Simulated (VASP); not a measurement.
# BePd (P6_3/mmc) in VASP: single point with r2SCAN

Aim: the single point of BePd with r2SCAN.

Program: VASP 6.6.1. These are calculated values, not measurements. Logs are shortened: lines on timing, memory, paths and dates and some standing lists are left out, and cuts for length are marked.

**1. The cell of the first run**

The structure is hexagonal, space group P6_3/mmc (No. 194). The conventional cell has a = 3.831 Å, b = 3.831 Å, c = 4.483 Å, α = 90.00°, β = 90.00°, γ = 120.00°. Within 2.9 Å of Be (site symmetry -6m2) lie 5 Pd at 2.21 to 2.24 Å. Pd (site symmetry -6m2) has 5 Be at 2.21 to 2.24 Å within 2.9 Å.

**2. Single point, r2SCAN**

The input, POSCAR:

```
BePd
1.0
    3.8306952695      0.0000000000      0.0000000000
   -1.9153476348      3.3174794176      0.0000000000
    0.0000000000      0.0000000000      4.4829563441
Be Pd
2 2
Direct
    0.3333333333      0.6666666667      0.7500000000
    0.6666666667      0.3333333333      0.2500000000
    0.3333333333      0.6666666667      0.2500000000
    0.6666666667      0.3333333333      0.7500000000
```

The input, INCAR.step1:

```
PREC = Accurate
ENCUT = 520
ISMEAR = 0
SIGMA = 0.1
LREAL = F
LASPH = T
NELM = 100
NBANDS = 20
GGA = PE
ALGO = Normal
EDIFF = 1E-4
LWAVE = T
LCHARG = F
```

The input, INCAR.step2:

```
PREC = Accurate
ENCUT = 520
EDIFF = 1E-6
ISMEAR = 0
SIGMA = 0.1
LREAL = F
LASPH = T
NELM = 100
ALGO = Normal
ISIF = 2
LWAVE = F
LCHARG = F
METAGGA = R2SCAN
LMIXTAU = T
NBANDS = 20
ISTART = 1
```

The input, KPOINTS:

```
Automatic mesh
0
Gamma
  12 12 10
```

Potentials or basis: VASP PAW PBE potentials, release 64 (Be, Pd).

Run with:

```bash
cat potpaw_PBE.64/Be/POTCAR potpaw_PBE.64/Pd/POTCAR > POTCAR
cp INCAR.step1 INCAR
mpirun -np 1 vasp_std > vasp.out
cp INCAR.step2 INCAR
mpirun -np 1 vasp_std > vasp.out
```

OUTCAR:

```text
PREC = Accurate
   ENCUT = 520
   EDIFF = 1E-6
   ISMEAR = 0
   LREAL = F
   LASPH = T
   NELM = 100
   ISIF = 2
   METAGGA = R2SCAN
   ISTART = 1

 ion  position               nearest neighbor table
   1  0.333  0.667  0.750-   4 2.21   4 2.21   4 2.21   3 2.24   3 2.24
   2  0.667  0.333  0.250-   3 2.21   3 2.21   3 2.21   4 2.24   4 2.24
   3  0.333  0.667  0.250-   2 2.21   2 2.21   2 2.21   1 2.24   1 2.24   4 3.15   4 3.15   4 3.15
                             4 3.15   4 3.15   4 3.15
   4  0.667  0.333  0.750-   1 2.21   1 2.21   1 2.21   2 2.24   2 2.24   3 3.15   3 3.15   3 3.15
                             3 3.15   3 3.15   3 3.15

  LATTYP: Found a hexagonal cell.
 ALAT       =     3.8306952695
 C/A-ratio  =     1.1702722427

  Lattice vectors:

 A1 = (   3.8306952695,   0.0000000000,   0.0000000000)
 A2 = (  -1.9153476348,   3.3174794176,   0.0000000000)
 A3 = (   0.0000000000,   0.0000000000,   4.4829563441)

Analysis of symmetry for initial positions (statically):
=====================================================================
 Subroutine PRICEL returns:
 Original cell was already a primitive cell.

 Routine SETGRP: Setting up the symmetry group for a
 hexagonal supercell.

 Subroutine GETGRP returns: Found 24 space group operations
 (whereof 12 operations were pure point group operations)
 out of a pool of 24 trial point group operations.

The static configuration has the point symmetry D_3d.
 The point group associated with its full space group is D_6h.

Analysis of symmetry for dynamics (positions and initial velocities):
=====================================================================
 Subroutine PRICEL returns:
 Original cell was already a primitive cell.

 Routine SETGRP: Setting up the symmetry group for a
 hexagonal supercell.

 Subroutine GETGRP returns: Found 24 space group operations
 (whereof 12 operations were pure point group operations)
 out of a pool of 24 trial point group operations.

The dynamic configuration has the point symmetry D_3d.
 The point group associated with its full space group is D_6h.

 Subroutine INISYM returns: Found 24 space group operations
 (whereof 12 operations are pure point group operations),
 and found     1 'primitive' translations

----------------------------------------------------------------------------------------

                                     Primitive cell

  volume of cell :      56.9705

  direct lattice vectors                    reciprocal lattice vectors
     3.830695270  0.000000000  0.000000000     0.261049217  0.150716836  0.000000000
    -1.915347635  3.317479418  0.000000000     0.000000000  0.301433671  0.000000000
     0.000000000  0.000000000  4.482956344     0.000000000  0.000000000  0.223067084

  length of vectors
     3.830695270  3.830695270  4.482956344     0.301433671  0.301433671  0.223067084

  position of ions in fractional coordinates (direct lattice)
     0.333333333  0.666666667  0.750000000
     0.666666667  0.333333333  0.250000000
     0.333333333  0.666666667  0.250000000
     0.666666667  0.333333333  0.750000000

  ion indices of the primitive-cell ions
   primitive index   ion index
                 1           1
                 2           2
                 3           3
                 4           4

----------------------------------------------------------------------------------------

 KPOINTS: Automatic mesh

Automatic generation of k-mesh.
 Grid dimensions read from file:
 generate k-points for:   12   12   10

 Generating k-lattice:

  Cartesian coordinates                     Fractional coordinates (reciprocal lattice)
     0.021754101  0.012559736  0.000000000     0.083333333  0.000000000  0.000000000
     0.000000000  0.025119473  0.000000000     0.000000000  0.083333333  0.000000000
     0.000000000  0.000000000  0.022306708     0.000000000  0.000000000  0.100000000

  Length of vectors
     0.025119473  0.025119473  0.022306708

  Shift w.r.t. Gamma in fractional coordinates (k-lattice)
     0.000000000  0.000000000  0.000000000

 Subroutine IBZKPT returns following result:
 ===========================================

 Found    114 irreducible k-points:

 Following reciprocal coordinates:
            Coordinates               Weight
  0.000000  0.000000  0.000000      1.000000
  0.083333  0.000000  0.000000      6.000000
  0.166667  0.000000  0.000000      6.000000
  0.250000  0.000000  0.000000      6.000000
  0.333333  0.000000  0.000000      6.000000
  0.416667  0.000000  0.000000      6.000000
[... 16 lines left out ...]
  0.250000  0.000000  0.100000     12.000000
  0.333333  0.000000  0.100000     12.000000
 [... further k-points ...]
   k-points           NKPTS =    114   k-points in BZ     NKDIM =    114   number of bands    NBANDS=     20
   number of dos      NEDOS =    301   number of ions     NIONS =      4
   total plane-waves  NPLWV =  28224
   dimension x,y,z NGX =    28 NGY =   28 NGZ =   36
   dimension x,y,z NGXF=    56 NGYF=   56 NGZF=   72
   ions per type =               2   2
   NGX,Y,Z   is equivalent  to a cutoff of  12.15, 12.15, 13.35 a.u.
   NGXF,Y,Z  is equivalent  to a cutoff of  24.30, 24.30, 26.70 a.u.
 SYSTEM =  unknown system
   PREC   = accura    normal or accurate (medium, high low for compatibility)
   ISTART =      1    job   : 0-new  1-cont  2-samecut
   ICHARG =      0    charge: 1-file 2-atom 10-const
   ISPIN  =      1    spin polarized calculation?
   LNONCOLLINEAR =      F non collinear calculations
   LSORBIT =      F    spin-orbit coupling
   LASPH  =      T    aspherical Exc in radial PAW
   ENCUT  =  520.0 eV  38.22 Ry    6.18 a.u.   7.12  7.12  8.34*2*pi/ulx,y,z
   NELM   =    100;   NELMIN=  2; NELMDL=  0     # of ELM steps
   EDIFF  = 0.1E-05   stopping-criterion for ELM
   LREAL  =      F    real-space projection
   EDIFFG = 0.1E-04   stopping-criterion for IOM
   NSW    =      0    number of steps for IOM
   IBRION =     -1    ionic relax: 0-MD 1-quasi-New 2-CG
   NFREE  =      0    steps in history (QN), initial steepest desc. (CG)
   ISIF   =      2    stress and relaxation
   ISYM   =      2    0-nonsym 1-usesym 2-fastsym
   POTIM  = 0.5000    time-step for ionic-motion
   TEBEG  =    0.0;   TEEND  =   0.0 temperature during run
   PSTRESS=    0.0 pullay stress
   NELECT =      24.0000    total number of electrons
   NUPDOWN=      -1.0000    fix difference up-down
   EMIN   =  10.00;   EMAX   =-10.00  energy-range for DOS
   EFERMI =   0.00;   METHOD = LEGACY
   ISMEAR =     0;   SIGMA  =   0.10  broadening in eV -4-tet -1-fermi 0-gaus
   EFERMI_NEDOS =   21; number of points for ismear=-14 and -15
   IALGO  =     38    algorithm
   IMIX   =      4    mixing-type and parameters
     AMIX     =   0.40;   BMIX     =  1.00
     AMIX_MAG =   1.60;   BMIX_MAG =  1.00
  volume/ion in A,a.u.               =      14.24        96.11
  Fermi-wavevector in a.u.,A,eV,Ry     =   1.227237  2.319142 20.491881  1.506111
  Thomas-Fermi vector in A             =   2.362208
   LORBIT       =      0    0 simple, 1 ext, 2 COOP (PROOUT), +10 PAW based schemes
   METAGGA = R2SCAN    functional components
   LHFCALC =     F    Hartree Fock is set to
   AEXX    =    0.0000 exact exchange contribution
   IVDW    =     0    specifies the selected vdW correction
   LEPSILON=     F    determine dielectric tensor
   LRPA    =     F    only Hartree local field effects (RPA)
 non-spin polarized calculation
 Gauss-broadening in eV      SIGMA  =   0.10
  energy-cutoff  :      520.00
  volume of cell :       56.97
 maximum number of plane-waves:      1560
   NGX = 15   NGY = 15   NGZ = 17

 number of electron      24.0000001 magnetization

 Free energy of the ion-electron system (eV)
  ---------------------------------------------------
  ext. energy  EPLUGINS =         0.00000000
  ---------------------------------------------------
  free energy    TOTEN  =       -54.58536748 eV

  energy without entropy =      -54.58164842  energy(sigma->0) =      -54.58350795

 E-fermi :   6.3440     XC(G=0): -11.6485

 val. band max:        6.3190317829   @ k =   0.3333   0.0000   0.1000
 cond. band min:       6.3868871217   @ k =   0.3333   0.3333   0.3000
 fundamental gap:      0.0678553388
 Fermi energy:         6.3440054243

 k-point     1 :       0.0000    0.0000    0.0000
  band No.  band energies     occupation
      1      -1.8031      2.00000
      2       0.4608      2.00000
      3       2.0110      2.00000
      4       2.0110      2.00000
      5       2.0721      2.00000
      6       2.0721      2.00000
[... 12 lines left out ...]
     19      16.7398      0.00000
     20      16.9300      0.00000

 k-point     2 :       0.0833    0.0000    0.0000
  band No.  band energies     occupation
      1      -1.7125      2.00000
      2       0.4863      2.00000
      3       1.9687      2.00000
      4       2.0711      2.00000
      5       2.0926      2.00000
      6       2.1171      2.00000
[... 12 lines left out ...]
     19      16.0800      0.00000
     20      17.1739      0.00000

 k-point     3 :       0.1667    0.0000    0.0000
  band No.  band energies     occupation
      1      -1.4495      2.00000
      2       0.5467      2.00000
      3       1.8849      2.00000
      4       2.1648      2.00000
      5       2.2199      2.00000
      6       2.2698      2.00000
[... 12 lines left out ...]
     19      15.2419      0.00000
     20      17.8306      0.00000

 k-point     4 :       0.2500    0.0000    0.0000
  band No.  band energies     occupation
      1      -1.0467      2.00000
      2       0.6036      2.00000
      3       1.8391      2.00000
      4       2.1444      2.00000
      5       2.1950      2.00000
      6       2.3158      2.00000
[... 12 lines left out ...]
     19      14.9032      0.00000
     20      18.3354      0.00000

 k-point     5 :       0.3333    0.0000    0.0000
  band No.  band energies     occupation
      1      -0.5795      2.00000
      2       0.6255      2.00000
      3       1.9097      2.00000
      4       1.9780      2.00000
      5       2.1031      2.00000
      6       2.5542      2.00000
[... 12 lines left out ...]
     19      14.7900      0.00000
     20      17.6168      0.00000

 k-point     6 :       0.4167    0.0000    0.0000
  band No.  band energies     occupation
      1      -0.1897      2.00000
      2       0.6155      2.00000
      3       1.8553      2.00000
      4       2.0401      2.00000
      5       2.1522      2.00000
      6       2.7223      2.00000
[... 12 lines left out ...]
     19      14.7361      0.00000
     20      17.1767      0.00000

 k-point     7 :       0.5000    0.0000    0.0000
  band No.  band energies     occupation
      1      -0.0373      2.00000
      2       0.6044      2.00000
      3       1.8111      2.00000
      4       2.0179      2.00000
      5       2.3782      2.00000
      6       2.7764      2.00000
[... 12 lines left out ...]
     19      14.7196      0.00000
     20      17.0287      0.00000
[... 277 lines left out ...]
 k-point    20 :       0.0000    0.0000    0.1000
  band No.  band energies     occupation
      1      -1.7207      2.00000
      2       0.4941      2.00000
      3       1.8731      2.00000
      4       1.8731      2.00000
      5       2.0178      2.00000
      6       2.0178      2.00000
[... 12 lines left out ...]
     19      16.8092      0.00000
     20      16.8522      0.00000

 k-point    21 :       0.0833    0.0000    0.1000
  band No.  band energies     occupation
      1      -1.6311      2.00000
      2       0.5210      2.00000
      3       1.8459      2.00000
      4       1.9161      2.00000
      5       2.0311      2.00000
      6       2.0631      2.00000
[... 12 lines left out ...]
     19      16.0139      0.00000
     20      17.1133      0.00000

 k-point    22 :       0.1667    0.0000    0.1000
  band No.  band energies     occupation
      1      -1.3714      2.00000
      2       0.5850      2.00000
      3       1.7907      2.00000
      4       2.0137      2.00000
      5       2.0716      2.00000
      6       2.1966      2.00000
[... 12 lines left out ...]
     19      15.2261      0.00000
     20      17.7935      0.00000

 k-point    23 :       0.2500    0.0000    0.1000
  band No.  band energies     occupation
      1      -0.9749      2.00000
      2       0.6442      2.00000
      3       1.7609      2.00000
      4       2.0781      2.00000
      5       2.0933      2.00000
      6       2.3489      2.00000
[... 12 lines left out ...]
     19      14.9109      0.00000
     20      18.1706      0.00000

 k-point    24 :       0.3333    0.0000    0.1000
  band No.  band energies     occupation
      1      -0.5184      2.00000
      2       0.6667      2.00000
      3       1.8053      2.00000
      4       1.9944      2.00000
      5       2.0680      2.00000
      6       2.4960      2.00000
[... 12 lines left out ...]
     19      14.7923      0.00000
     20      17.5875      0.00000

 [... further k-points ...]

------------------------ aborting loop because EDIFF is reached ----------------------------------------

  FORCE on cell =-STRESS in cart. coord.  units (eV):
  Direction    XX          YY          ZZ          XY          YZ          ZX
  --------------------------------------------------------------------------------------
  -------------------------------------------------------------------------------------
  Total        0.1764429      0.1764429      0.1329917     -0.0000000      0.0000000      0.0000000
  in kB        4.9620873      4.9620873      3.7401144     -0.0000000      0.0000000      0.0000000
  external PRESSURE =       4.5547630 kB  Pullay stress =       0.0000000 kB

 VOLUME and BASIS-vectors are now :
 -----------------------------------------------------------------------------
  energy-cutoff  :      520.00
  volume of cell :       56.97
      direct lattice vectors                 reciprocal lattice vectors
     3.830695270  0.000000000  0.000000000     0.261049217  0.150716836  0.000000000
    -1.915347635  3.317479418  0.000000000     0.000000000  0.301433671  0.000000000
     0.000000000  0.000000000  4.482956344     0.000000000  0.000000000  0.223067084

 POSITION                                       TOTAL-FORCE (eV/Angst)
 -----------------------------------------------------------------------------------
     -0.00000      2.21165      3.36222         0.000000      0.000000      0.000000
      1.91535      1.10583      1.12074        -0.000000     -0.000000      0.000000
     -0.00000      2.21165      1.12074        -0.000000      0.000000      0.000000
      1.91535      1.10583      3.36222        -0.000000     -0.000000      0.000000
 -----------------------------------------------------------------------------------
    total drift:                               -0.000000      0.000000     -0.000000

  FREE ENERGIE OF THE ION-ELECTRON SYSTEM (eV)
  ---------------------------------------------------
  free  energy   TOTEN  =       -54.5853674813 eV

  energy  without entropy=      -54.5816484154  energy(sigma->0) =      -54.58350795
```

Wall time 2.4 min (1 thread of Intel Xeon 6975P-C (Granite Rapids), shared host); peak memory 0.25 GiB.

What came out:

```yaml
Free_energy: -54.5854 eV
Pressure: 0.5 GPa
Band_gap_on_the_k_mesh: zero (band 12 reaches 7.10 eV, above the bottom of band 13 at 4.47 eV)
```

Stress tensor (GPa, compression positive):
```
0.50 0.00 0.00
0.00 0.50 0.00
0.00 0.00 0.37
```

Levels at points of the mesh, in eV from the Fermi level:
```tsv
k point	band 8	band 9	band 10	band 11	band 12	band 13	band 14	band 15	band 16	band 17
(0.00, 0.00, 0.00)	-3.94	-3.23	-2.42	-2.42	-1.58	4.04	5.00	5.00	6.88	8.67
(0.50, 0.00, 0.00)	-3.46	-3.07	-3.04	-2.10	-1.85	1.09	2.26	4.04	4.69	5.85
(0.00, 0.00, 0.50)	-4.49	-2.58	-2.58	-2.58	-2.58	7.25	7.25	7.25	7.25	8.73
(0.50, 0.00, 0.50)	-3.81	-2.81	-2.81	-1.61	-1.61	0.20	0.20	4.11	4.11	8.17
```

Caveat: the PAW data sets were made with another functional, which shifts forces and pressure a little.
